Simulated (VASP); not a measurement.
```xyz
2
Lattice="0.0000 3.0330 3.0330 3.0330 0.0000 3.0330 3.0330 3.0330 0.0000" Properties=species:S:1:pos:R:3 pbc="T T T"
Hg     0.0000     0.0000     0.0000
Se     1.5165     1.5165     1.5165
```

Calculation: r2SCAN meta-GGA, VASP's PBE PAW potentials (set 64) (plane waves; VASP). Run with 520 eV cut-off, 10×10×10 Γ-centred mesh, first-order Methfessel-Paxton smearing of 0.10 eV, potentials Hg Se.

Task: Give the stress tensor in GPa (positive for a compressed cell).

Result: 
```
3.59  0.00  0.00
0.00  3.59  0.00
0.00  0.00  3.59
```
The pressure is its mean diagonal, 3.59 GPa.

The compound is HgSe in the zinc blende structure. This cell is one point of a volume scan, at 0.94 of the reference volume.
